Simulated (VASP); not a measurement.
HgTe (zinc blende) is relaxed at rising pressure, each step from the one before. Symmetry mostly holds the structure type, and other phases were not tried. The mesh gets denser as the cell shrinks up to 30 GPa but is coarser at 45 GPa, and a change of mesh leaves a small step in the series.

Here is the system:

```cif
data_Hg4Te4
_chemical_formula_sum 'Hg4 Te4'
_space_group_name_H-M_alt 'F-43m'
_space_group_IT_number 216
_space_group_name_Hall 'F -4 2 3'
_cell_length_a 6.44827
_cell_length_b 6.44827
_cell_length_c 6.44827
_cell_angle_alpha 90.000
_cell_angle_beta 90.000
_cell_angle_gamma 90.000
loop_
_atom_site_label
_atom_site_type_symbol
_atom_site_symmetry_multiplicity
_atom_site_Wyckoff_symbol
_atom_site_fract_x
_atom_site_fract_y
_atom_site_fract_z
_atom_site_occupancy
Hg1 Hg 4 a 0.00000 0.00000 0.00000 1
Te1 Te 4 d 0.75000 0.75000 0.75000 1
```
(The calculation used a cell of 2 atoms; values per cell refer to that cell.)

Level of theory: LDA (Ceperley-Alder, Perdew-Zunger), VASP's LDA PAW potentials (set 64) (plane waves; VASP). Settings: 500 eV cut-off, 10×10×10 Γ-centred mesh, first-order Methfessel-Paxton smearing of 0.10 eV (at 45 GPa, Gaussian smearing of 0.05 eV), potentials Hg Te.

Unless said otherwise, spin-orbit coupling is left out, though it shifts the bands of the heavy elements here.

```tsv
P (GPa)	V (Å³/atom)	H − H(0) (eV/atom)	space group	gap on the mesh (eV)	k-mesh
0	33.52	0.000	F-43m	0.00	10×10×10
5	…	…	F-43m	0.00	10×10×10
10	…	…	F-43m	0.00	10×10×10
20	26.52	3.657	F-43m	0.00	11×11×11
30	24.88	5.260	F-43m	0.00	11×11×11
45	23.12	7.506	F-43m	0.13	8×8×8
```

Question: Fill in the missing entries.

Answer: 
- 10, V (Å³/atom): 28.96
- 10, H − H(0) (eV/atom): 1.931
- 5, V (Å³/atom): 30.79
- 5, H − H(0) (eV/atom): 1.000

Pressures at which the relaxation failed are left out.

The compound is HgTe in the zinc blende structure.
